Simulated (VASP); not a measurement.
Method: vdW-DF-cx, VASP's PBE PAW potentials (set 64) (plane waves; VASP).

The input files of a VASP run:

### INCAR
```
ENCUT = 520   # plane-wave cut-off (eV)
ALGO = Normal
AGGAC = 0.0
NEDOS = 601
LASPH = .TRUE.   # aspherical one-centre terms
ISMEAR = -5   # tetrahedra, Bloechl
LWAVE = .FALSE.
LUSE_VDW = .TRUE.
EDIFF = 1E-7   # SCF stop (eV)
LCHARG = .TRUE.
GGA = CX
ISIF = 2   # forces and stress, cell fixed
NELM = 100   # most electronic steps
SYSTEM = K2S
LORBIT = 11
LEFG = .TRUE.
LREAL = .FALSE.   # projection in real space or not
PREC = Accurate
```

**KPOINTS**
```
Automatic mesh
0
Gamma
6 6 6
0 0 0
```

### POSCAR
```
K2S
1
    0.0000000000     3.6893142148     3.6893142148
    3.6893142148     0.0000000000     3.6893142148
    3.6893142148     3.6893142148     0.0000000000
K S
2 1
Direct
  0.2500000000   0.2500000000   0.2500000000
  0.7500000000   0.7500000000   0.7500000000
  0.0000000000   1.0000000000   0.0000000000
```

POTCAR, in this order: K_sv S (PBE.64 set). Program: vasp_std.

Question: What will the output report for the number of irreducible k-points (NKPTS), largest plane-wave count, number of space-group operations, FFT grid (NGX, NGY, NGZ)?

Answer: 
number of irreducible k-points (NKPTS): 16
largest plane-wave count: 2733
number of space-group operations: 48
FFT grid (NGX, NGY, NGZ): 40 × 40 × 40

The compound is K2S in the antifluorite structure. It was relaxed first.
